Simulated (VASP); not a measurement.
These are PBEsol GGA, VASP's PBE PAW potentials (set 64) (plane waves; VASP) values and carry that method's errors.

A VASP calculation is set up with these files.

**INCAR**
```
PSTRESS  =  200
LREAL  =  .False.
EDIFF  =  1E-6   # SCF stop (eV)
LASPH  =  .True.
LCHARG  =  .False.
SIGMA  =  0.1   # width (eV)
PREC  =  Accurate
LMAXMIX  =  4
EDIFFG  =  -0.02   # ionic stop
GGA  =  PS   # PBEsol
LWAVE  =  .False.
NELM  =  100
ISIF  =  3   # ions, shape and volume
NSW  =  40   # most ionic steps
SYSTEM  =  TiN
ALGO  =  Normal   # blocked Davidson
IBRION  =  2   # conjugate gradients
ENCUT  =  620
ISMEAR  =  1   # Methfessel-Paxton
```

### KPOINTS
```
Automatic
0
Gamma
15 15 15
0 0 0
```

### POSCAR
```
TiN
1
    0.0000000000     2.0621116326     2.0621116326
    2.0621116326    -0.0000000000     2.0621116326
    2.0621116326     2.0621116326     0.0000000000
Ti N
1 1
Direct
  0.0000000000   0.0000000000   0.0000000000
  0.5000000000   0.5000000000   0.5000000000
```

POTCAR, in this order: Ti_sv N (PBE.64 set). Program: vasp_std.

Output of the run:

**OSZICAR**
```
       N       E                     dE             d eps       ncg     rms          rms(c)
DAV:   1     0.155189954971E+03    0.15519E+03   -0.98562E+03  2880   0.194E+03
DAV:   2    -0.120481536729E+02   -0.16724E+03   -0.16052E+03  3056   0.457E+02
DAV:   3    -0.248882862489E+02   -0.12840E+02   -0.12595E+02  3548   0.125E+02
DAV:   4    -0.255734335426E+02   -0.68515E+00   -0.66957E+00  4020   0.270E+01
DAV:   5    -0.255891139409E+02   -0.15680E-01   -0.15679E-01  3692   0.366E+00    0.210E+01
DAV:   6    -0.209200209455E+02    0.46691E+01   -0.27763E+01  3468   0.741E+01    0.692E+00
DAV:   7    -0.207405050580E+02    0.17952E+00   -0.26086E+00  3240   0.223E+01    0.590E+00
DAV:   8    -0.207889225961E+02   -0.48418E-01   -0.85522E-01  3048   0.136E+01    0.448E+00
DAV:   9    -0.207232274953E+02    0.65695E-01   -0.16730E-01  3028   0.682E+00    0.120E+00
DAV:  10    -0.207208694548E+02    0.23580E-02   -0.71648E-02  3112   0.417E+00    0.682E-01
DAV:  11    -0.207186524917E+02    0.22170E-02   -0.96520E-03  3084   0.160E+00    0.101E-01
DAV:  12    -0.207186010631E+02    0.51429E-04   -0.59113E-04  4384   0.370E-01    0.287E-02
DAV:  13    -0.207186074097E+02   -0.63466E-05   -0.48332E-05  3364   0.944E-02    0.436E-03
DAV:  14    -0.207186075458E+02   -0.13605E-06   -0.20104E-06  2840   0.160E-02
   1 F= -.18529405E+02 E0= -.18529467E+02  d E =-.185294E+02
```

**OUTCAR**
```
------------------------ aborting loop because EDIFF is reached ----------------------------------------
  FORCE on cell =-STRESS in cart. coord.  units (eV):
  Direction    XX          YY          ZZ          XY          YZ          ZX
  --------------------------------------------------------------------------------------
  Total        2.1630845      2.1630845      2.1630845     -0.0000000      0.0000000      0.0000000
  in kB      197.6139316    197.6139316    197.6139316     -0.0000000      0.0000000      0.0000000
  external PRESSURE =      -2.3860684 kB  Pullay stress =     200.0000000 kB
  volume of cell :       17.54
      direct lattice vectors                 reciprocal lattice vectors
     0.000000000  2.062111633  2.062111633    -0.242469899  0.242469899  0.242469899
     2.062111633  0.000000000  2.062111633     0.242469899 -0.242469899  0.242469899
     2.062111633  2.062111633  0.000000000     0.242469899  0.242469899 -0.242469899
 POSITION                                       TOTAL-FORCE (eV/Angst)
 -----------------------------------------------------------------------------------
      0.00000      0.00000      0.00000        -0.000000     -0.000000     -0.000000
      2.06211      2.06211      2.06211         0.000000      0.000000      0.000000
 -----------------------------------------------------------------------------------
    total drift:                                0.000000     -0.000000     -0.000000
  FREE ENERGIE OF THE ION-ELECTRON SYSTEM (eV)
  ---------------------------------------------------
  free  energy   TOTEN  =       -20.7186075458 eV

  energy  without entropy=      -20.7187939371  energy(sigma->0) =      -20.71866968
  enthalpy is  TOTEN    =       -18.5294050963 eV   P V=        2.1892024495

 reached required accuracy - stopping structural energy minimisation
```
(Selected blocks of OUTCAR.)

The compound is TiN in the rock salt structure. It was relaxed first under an external pressure of 20 GPa. The electron count is odd and the run is not spin-polarised, which forces a metal.
